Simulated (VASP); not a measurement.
All values below come from PBE GGA, VASP's PBE PAW potentials (set 64) (plane waves; VASP).

A VASP calculation is set up with these files.

### KPOINTS
```
Automatic mesh
0
G
 14 14 4
0 0 0
```

INCAR:
```
# general
SYSTEM =Co
PREC   =Accurate
ENCUT  =300
LREAL  =.FALSE.
LASPH  =.TRUE.

# electronic loop
EDIFF  =1E-6
NELM   =100
ALGO   =Normal
LMAXMIX=4

# smearing
ISMEAR =-1
SIGMA  =0.1

# functional
GGA    =PE

# spin
ISPIN  =2

# ions
ISIF   =2

# output
LWAVE  =.FALSE.
LCHARG =.FALSE.
LORBIT =11
```

### POSCAR
```
Co
1
    2.4663600000     0.0000000000     0.0000000000
   -1.2331800000     2.1359310000     0.0000000000
    0.0000000000     0.0000000000     8.0744800000
Co
4
Direct
  0.0000000000   0.0000000000   0.0000000000
  0.0000000000   0.0000000000   0.5000000000
  0.3333330000   0.6666670000   0.2500000000
  0.6666670000   0.3333330000   0.7500000000
```

POTCAR, in this order: Co (PBE.64 set). Program: vasp_std. The INCAR's line for the spin-polarised start is left out here.

The run wrote:

OSZICAR:
```
       N       E                     dE             d eps       ncg     rms          rms(c)
DAV:   1     0.175612929652E+03    0.17561E+03   -0.11062E+04  8376   0.114E+03
DAV:   2    -0.226008956137E+02   -0.19821E+03   -0.18451E+03  8096   0.264E+02
DAV:   3    -0.311097853647E+02   -0.85089E+01   -0.81650E+01  8792   0.748E+01
DAV:   4    -0.312453489233E+02   -0.13556E+00   -0.13546E+00 10336   0.854E+00
DAV:   5    -0.312487909177E+02   -0.34420E-02   -0.34418E-02  9476   0.117E+00    0.231E+01
DAV:   6    -0.281998945744E+02    0.30489E+01   -0.26419E+01  8724   0.713E+01    0.921E+00
DAV:   7    -0.280786146768E+02    0.12128E+00   -0.36703E+00  8760   0.266E+01    0.565E+00
DAV:   8    -0.282240751863E+02   -0.14546E+00   -0.27360E-01 11124   0.869E+00    0.386E+00
DAV:   9    -0.285566207173E+02   -0.33255E+00   -0.17442E+00  9868   0.256E+01    0.908E+00
DAV:  10    -0.282006027627E+02    0.35602E+00   -0.83892E-01  9732   0.185E+01    0.399E-01
DAV:  11    -0.282046838028E+02   -0.40810E-02   -0.34520E-02  8588   0.141E+00    0.315E-01
DAV:  12    -0.282044685024E+02    0.21530E-03   -0.90404E-04 10408   0.312E-01    0.181E-01
DAV:  13    -0.282046310187E+02   -0.16252E-03   -0.15748E-04  8860   0.203E-01    0.679E-02
DAV:  14    -0.282047091331E+02   -0.78114E-04   -0.13851E-04 10036   0.117E-01    0.372E-02
DAV:  15    -0.282047039844E+02    0.51487E-05   -0.19985E-05  9480   0.765E-02    0.161E-02
DAV:  16    -0.282047045604E+02   -0.57595E-06   -0.15877E-06  5012   0.127E-02
   1 F= -.28204705E+02 E0= -.28139102E+02  d E =-.131204E+00  mag=     6.3993
```

OUTCAR:
```
------------------------ aborting loop because EDIFF is reached ----------------------------------------
  FORCE on cell =-STRESS in cart. coord.  units (eV):
  Direction    XX          YY          ZZ          XY          YZ          ZX
  --------------------------------------------------------------------------------------
  Total        1.3019407      1.3019415      0.5496304     -0.0000000     -0.0000000      0.0000000
  in kB       49.0392197     49.0392466     20.7025146     -0.0000000     -0.0000000      0.0000000
  external PRESSURE =      39.5936603 kB  Pullay stress =       0.0000000 kB
  volume of cell :       42.54
      direct lattice vectors                 reciprocal lattice vectors
     2.466360000  0.000000000  0.000000000     0.405455813  0.234089959  0.000000000
    -1.233180000  2.135931000  0.000000000     0.000000000  0.468179918  0.000000000
     0.000000000  0.000000000  8.074480000     0.000000000  0.000000000  0.123846985
 POSITION                                       TOTAL-FORCE (eV/Angst)
 -----------------------------------------------------------------------------------
      0.00000      0.00000      0.00000         0.000000      0.000000      0.000000
      0.00000      0.00000      4.03724         0.000000      0.000000      0.000000
     -0.00000      1.42395      2.01862        -0.000000      0.000000      0.000000
      1.23318      0.71198      6.05586        -0.000000     -0.000000     -0.000000
 -----------------------------------------------------------------------------------
    total drift:                                0.000000      0.000000      0.000000
  FREE ENERGIE OF THE ION-ELECTRON SYSTEM (eV)
  ---------------------------------------------------
  free  energy   TOTEN  =       -28.2047045604 eV

  energy  without entropy=      -28.0735000755  energy(sigma->0) =      -28.13910232

 total charge

# of ion       s       p       d       tot
------------------------------------------
    1        0.499   0.539   7.266   8.303
    2        0.499   0.539   7.266   8.303
    3        0.498   0.542   7.259   8.299
    4        0.498   0.542   7.259   8.299
--------------------------------------------------
tot          1.994   2.161  29.049  33.204

 magnetization (x)

# of ion       s       p       d       tot
------------------------------------------
    1       -0.014  -0.050   1.671   1.607
    2       -0.014  -0.050   1.671   1.607
    3       -0.014  -0.052   1.690   1.624
    4       -0.014  -0.052   1.690   1.624
--------------------------------------------------
tot         -0.057  -0.204   6.723   6.462
```
(Selected blocks of OUTCAR.)

File OUTCAR:
```
 val. band max:       10.6135784115   @ k =   0.1429   0.1429   0.2500

 cond. band min:      10.6166162890   @ k =   0.0714   0.0714   0.2500


 Fermi energy:        10.6150084992

 spin component 1

 k-point     1 :       0.0000    0.0000    0.0000
  band No.  band energies     occupation
      1       1.5099      1.00000
      2       3.7370      1.00000
      3       3.7576      1.00000
      4       5.3300      1.00000
      5       7.5504      1.00000
      6       7.5792      1.00000
      7       7.8155      1.00000
      8       7.8155      1.00000
      9       7.8562      1.00000
     10       7.8562      1.00000
     11       7.8762      1.00000
     12       8.1059      1.00000
     13       8.1059      1.00000
     14       8.1778      1.00000
     15       8.1778      1.00000
     16       8.7961      1.00000
     17       8.7961      1.00000
     18       9.1319      1.00000
     19       9.1319      1.00000
     20       9.4397      0.99999
     21       9.4397      0.99999
     22       9.8405      0.99957
     23       9.8405      0.99957
     24      10.3129      0.95354
     25      16.9188      0.00000
     26      25.4920      0.00000
     27      25.5009      0.00000
     28      32.6417      0.00000

 k-point     2 :       0.0714    0.0000    0.0000
  band No.  band energies     occupation
      1       1.6934      1.00000
      2       3.8944      1.00000
      3       3.9148      1.00000
      4       5.4469      1.00000
      5       7.4286      1.00000
      6       7.5049      1.00000
      7       7.7557      1.00000
      8       7.7758      1.00000
      9       7.8493      1.00000
     10       7.8932      1.00000
     11       7.9216      1.00000
     12       8.1199      1.00000
     13       8.1882      1.00000
     14       8.2036      1.00000
     15       8.2541      1.00000
     16       8.6734      1.00000
     17       8.7252      1.00000
     18       9.0680      1.00000
...
```

At this cut-off the stress carries a Pulay error, which pulls relaxed volumes low. The run has a spin-polarised start.

The structure comes from a computed database's Co entry; how it stands against other phases isn't given here. The cell was not relaxed at this level.
